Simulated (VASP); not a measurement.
Calculation: PBE GGA, VASP's PBE PAW potentials (set 64) (plane waves; VASP).

VASP ran on this input.

KPOINTS:
```
Automatic mesh
0
Gamma
3 5 1
0 0 0
```

POSCAR:
```
HgSe(110) slab
1
    6.2704467616     0.0000000000     0.0000000000
    0.0000000000     4.4338751894    -0.0000000000
   -0.0000000000    -0.0000000000    28.7714788074
Hg Se
6 6
Direct
  0.9533632234   0.0000000000   0.6710888965
  0.5038893622   0.5000000000   0.6264901710
  0.0011616348   0.0000000000   0.5294497213
  0.5011616348   0.5000000000   0.4705502787
  0.0038893622   0.0000000000   0.3735098290
  0.4533632234   0.5000000000   0.3289111035
  0.2670207429   0.0000000000   0.6100592268
  0.7615704427   0.5000000000   0.6996235427
  0.2629945938   0.0000000000   0.4568641197
  0.7629945938   0.5000000000   0.5431358803
  0.2615704427   0.0000000000   0.3003764573
  0.7670207429   0.5000000000   0.3899407732
```

### INCAR
```
ALGO = Normal
DIPOL = 0.5 0.5 0.5
EDIFF = 1E-5
EDIFFG = -0.03
ENCUT = 400
GGA = PE
IBRION = 2
IDIPOL = 3
ISIF = 2
ISMEAR = 0
LASPH = T
LCHARG = F
LDIPOL = T
LMAXMIX = 6
LREAL = F
LWAVE = T
NELM = 100
NELMIN = 4
NSW = 120
PREC = Normal
SIGMA = 0.05
SYSTEM = HgSe(110) slab
```

POTCAR, in this order: Hg Se (PBE.64 set). Program: vasp_std.

The run wrote:

File OUTCAR:
```
 ion  position               nearest neighbor table
   1  0.953  0.000  0.671-   7 2.64   8 2.65   8 2.65   2 3.81   2 3.81
   2  0.504  0.500  0.626-   8 2.65   7 2.71   7 2.71  10 2.90   1 3.81   1 3.81
   3  0.001  0.000  0.529-   9 2.66  10 2.70  10 2.70   7 2.86
   4  0.501  0.500  0.471-  10 2.66   9 2.70   9 2.70  12 2.86
   5  0.004  0.000  0.374-  11 2.65  12 2.71  12 2.71   9 2.90   6 3.81   6 3.81
   6  0.453  0.500  0.329-  12 2.64  11 2.65  11 2.65   5 3.81   5 3.81
   7  0.267  0.000  0.610-   1 2.64   2 2.71   2 2.71   3 2.86
   8  0.762  0.500  0.700-   1 2.65   1 2.65   2 2.65
   9  0.263  0.000  0.457-   3 2.66   4 2.70   4 2.70   5 2.90
  10  0.763  0.500  0.543-   4 2.66   3 2.70   3 2.70   2 2.90
  11  0.262  0.000  0.300-   6 2.65   6 2.65   5 2.65
  12  0.767  0.500  0.390-   6 2.64   5 2.71   5 2.71   4 2.86
  LATTYP: Found a simple orthorhombic cell.
 ALAT       =     4.4338751894
 B/A-ratio  =     1.4142136379
 C/A-ratio  =     6.4890141419
 Subroutine PRICEL returns:
 Original cell was already a primitive cell.
 Subroutine GETGRP returns: Found  4 space group operations
The static configuration has the point symmetry C_1h.
 The point group associated with its full space group is C_2v.
The dynamic configuration has the point symmetry C_1h.
 Subroutine INISYM returns: Found  4 space group operations
 Subroutine IBZKPT returns following result:
 Found      6 irreducible k-points:

 Following reciprocal coordinates:
            Coordinates               Weight
  0.000000  0.000000  0.000000      1.000000
  0.333333  0.000000  0.000000      2.000000
  0.000000  0.200000  0.000000      2.000000
  0.333333  0.200000  0.000000      4.000000
  0.000000  0.400000  0.000000      2.000000
  0.333333  0.400000  0.000000      4.000000
   k-points           NKPTS =      6   k-points in BZ     NKDIM =      6   number of bands    NBANDS=     64
   number of dos      NEDOS =    301   number of ions     NIONS =     12
   total plane-waves  NPLWV = 110592
   dimension x,y,z NGX =    32 NGY =   24 NGZ =  144
   dimension x,y,z NGXF=    64 NGYF=   48 NGZF=  288
...
```

File OSZICAR:
```
       N       E                     dE             d eps       ncg     rms          rms(c)
DAV:   1     0.758778040500E+03    0.75878E+03   -0.36912E+04   776   0.109E+03
DAV:   2     0.481097103022E+02   -0.71067E+03   -0.68815E+03   952   0.274E+02
DAV:   3    -0.239259713651E+02   -0.72036E+02   -0.71031E+02   880   0.846E+01
DAV:   4    -0.260938576136E+02   -0.21679E+01   -0.21584E+01   864   0.145E+01
DAV:   5    -0.261355444533E+02   -0.41687E-01   -0.41665E-01   888   0.191E+00    0.160E+01
DAV:   6    -0.240698142067E+02    0.20657E+01   -0.47382E+00   936   0.147E+01    0.126E+01
DAV:   7    -0.241130877527E+02   -0.43274E-01   -0.26602E+00   832   0.547E+00    0.412E+00
DAV:   8    -0.240607016111E+02    0.52386E-01   -0.47004E-01   888   0.408E+00    0.121E+00
DAV:   9    -0.240604722328E+02    0.22938E-03   -0.47598E-02   856   0.136E+00    0.343E-01
DAV:  10    -0.240611004162E+02   -0.62818E-03   -0.31609E-03   856   0.207E-01    0.114E-01
DAV:  11    -0.240614612774E+02   -0.36086E-03   -0.57769E-04   840   0.124E-01    0.493E-02
DAV:  12    -0.240616239845E+02   -0.16271E-03   -0.93905E-05   840   0.482E-02    0.224E-02
DAV:  13    -0.240617268218E+02   -0.10284E-03   -0.30119E-05   680   0.169E-02    0.122E-02
DAV:  14    -0.240618453990E+02   -0.11858E-03   -0.17892E-05   608   0.108E-02    0.364E-03
DAV:  15    -0.240618739736E+02   -0.28575E-04   -0.16349E-06   544   0.380E-03    0.242E-03
DAV:  16    -0.240619417888E+02   -0.67815E-04   -0.11076E-05   584   0.561E-03    0.134E-03
DAV:  17    -0.240619636709E+02   -0.21882E-04   -0.20424E-06   560   0.283E-03    0.110E-03
DAV:  18    -0.240619762394E+02   -0.12569E-04   -0.12816E-06   520   0.183E-03    0.710E-04
DAV:  19    -0.240619846399E+02   -0.84005E-05   -0.94114E-07   552   0.146E-03
   1 F= -.24061985E+02 E0= -.24061979E+02  d E =-.240620E+02
       N       E                     dE             d eps       ncg     rms          rms(c)
DAV:   1    -0.240622415139E+02   -0.26527E-03   -0.23918E-02   792   0.521E-01    0.615E-02
DAV:   2    -0.240623214614E+02   -0.79948E-04   -0.90503E-04   872   0.778E-02    0.246E-02
DAV:   3    -0.240623202821E+02    0.11794E-05   -0.11370E-05   616   0.157E-02    0.145E-02
DAV:   4    -0.240623202389E+02    0.43206E-07   -0.49192E-06   520   0.790E-03
   2 F= -.24062320E+02 E0= -.24062315E+02  d E =-.335599E-03
       N       E                     dE             d eps       ncg     rms          rms(c)
DAV:   1    -0.240620636506E+02    0.25663E-03   -0.21503E-01   784   0.156E+00    0.185E-01
DAV:   2    -0.240627758491E+02   -0.71220E-03   -0.81288E-03   856   0.233E-01    0.741E-02
DAV:   3    -0.240627639734E+02    0.11876E-04   -0.10722E-04   744   0.475E-02    0.436E-02
DAV:   4    -0.240627603796E+02    0.35937E-05   -0.36574E-05   712   0.210E-02
   3 F= -.24062760E+02 E0= -.24062755E+02  d E =-.775740E-03
```

**OUTCAR**
```
------------------------ aborting loop because EDIFF is reached ----------------------------------------
  FORCE on cell =-STRESS in cart. coord.  units (eV):
  Direction    XX          YY          ZZ          XY          YZ          ZX
  --------------------------------------------------------------------------------------
  Total       -0.4782467     -2.1216056      0.0079866      0.0000000      0.0000000      0.0000000
  in kB       -0.9578962     -4.2494341      0.0159967      0.0000000      0.0000000      0.0000000
  external PRESSURE =      -1.7304445 kB  Pullay stress =       0.0000000 kB
  volume of cell :      799.92
      direct lattice vectors                 reciprocal lattice vectors
     6.270446762  0.000000000  0.000000000     0.159478270  0.000000000  0.000000000
     0.000000000  4.433875189  0.000000000     0.000000000  0.225536344  0.000000000
     0.000000000  0.000000000 28.771478807     0.000000000  0.000000000  0.034756642
 POSITION                                       TOTAL-FORCE (eV/Angst)
 -----------------------------------------------------------------------------------
      5.97817      0.00000     19.31022         0.013293      0.000000     -0.002427
      3.15917      2.21694     18.02572        -0.004620      0.000000      0.008237
      0.00857      0.00000     15.23150        -0.003450      0.000000      0.001268
      3.14379      2.21694     13.53997        -0.003450      0.000000     -0.001268
      0.02394      0.00000     10.74576        -0.004620      0.000000     -0.008237
      2.84295      2.21694      9.46126         0.013293      0.000000      0.002427
      1.67894      0.00000     17.55506        -0.010533      0.000000      0.006655
      4.77646      2.21694     20.12647         0.007079      0.000000      0.005083
      1.64243      0.00000     13.13723        -0.001770      0.000000     -0.005113
      4.77765      2.21694     15.63425        -0.001770      0.000000      0.005113
      1.64123      0.00000      8.64501         0.007079      0.000000     -0.005083
      4.81416      2.21694     11.21642        -0.010533      0.000000     -0.006655
 -----------------------------------------------------------------------------------
    total drift:                               -0.002371      0.000000      0.000004
  FREE ENERGIE OF THE ION-ELECTRON SYSTEM (eV)
  ---------------------------------------------------
  free  energy   TOTEN  =       -24.0627603796 eV

  energy  without entropy=      -24.0627503625  energy(sigma->0) =      -24.06275537

 reached required accuracy - stopping structural energy minimisation
```
(Selected blocks of OUTCAR.)

### CONTCAR
```
HgSe(110) slab
   1.00000000000000
     6.2704467615999997    0.0000000000000000    0.0000000000000000
     0.0000000000000000    4.4338751894000001    0.0000000000000000
     0.0000000000000000    0.0000000000000000   28.7714788074000012
  Hg              Se
     6     6
Direct
     0.9533889744055809    0.0000000000000000    0.6711585250354549
     0.5038184452575472    0.5000000000000000    0.6265136028488296
     0.0013663560330352    0.0000000000000000    0.5293959418899603
     0.5013663560330351    0.5000000000000000    0.4706040581100397
     0.0038184452575472    0.0000000000000000    0.3734863971511704
     0.4533889744055808    0.5000000000000000    0.3288414749645450
     0.2677539273571246    0.0000000000000000    0.6101548152008652
     0.7617411100267124    0.5000000000000000    0.6995286512516575
     0.2619311867199962    0.0000000000000000    0.4566058588395085
     0.7619311867199962    0.5000000000000000    0.5433941411604915
     0.2617411100267124    0.0000000000000000    0.3004713487483425
     0.7677539273571247    0.5000000000000000    0.3898451847991348
```

OUTCAR:
```
 val. band max:       -2.4298603343   @ k =   0.0000   0.0000   0.0000

 cond. band min:      -2.1863810977   @ k =   0.0000   0.0000   0.0000


 Fermi energy:        -2.3081207120

 k-point     1 :       0.0000    0.0000    0.0000
  band No.  band energies     occupation
      1     -15.2071      2.00000
      2     -15.1048      2.00000
      3     -14.9195      2.00000
      4     -14.7587      2.00000
      5     -14.7127      2.00000
      6     -14.6933      2.00000
      7      -9.2564      2.00000
      8      -9.2553      2.00000
      9      -9.0866      2.00000
     10      -9.0769      2.00000
     11      -9.0677      2.00000
     12      -8.9783      2.00000
     13      -8.9346      2.00000
     14      -8.8973      2.00000
     15      -8.8842      2.00000
     16      -8.8359      2.00000
     17      -8.8260      2.00000
     18      -8.7994      2.00000
     19      -8.7884      2.00000
     20      -8.7565      2.00000
     21      -8.6957      2.00000
     22      -8.6260      2.00000
     23      -8.6245      2.00000
     24      -8.5722      2.00000
     25      -8.5233      2.00000
     26      -8.5225      2.00000
     27      -8.5131      2.00000
     28      -8.4828      2.00000
     29      -8.4602      2.00000
     30      -8.4601      2.00000
     31      -8.4356      2.00000
     32      -8.4206      2.00000
     33      -8.4098      2.00000
     34      -8.4017      2.00000
     35      -8.1484      2.00000
     36      -8.1433      2.00000
     37      -6.9497      2.00000
     38      -6.8213      2.00000
     39      -6.1676      2.00000
     40      -6.0526      2.00000
     41      -5.5650      2.00000
     42      -4.8179      2.00000
     43      -4.4509      2.00000
     44      -4.4346      2.00000
     45      -4.2654      2.00000
     46      -4.0298      2.00000
     47      -3.8506      2.00000
     48      -3.6238      2.00000
     49      -3.4644      2.00000
     50      -2.8466      2.00000
     51      -2.8290      2.00000
...
```

Unless said otherwise, spin-orbit coupling is left out, though it shifts the bands of the heavy elements here.

The cell is a thin slab with vacuum, built from HgSe (zinc blende): (110) face.
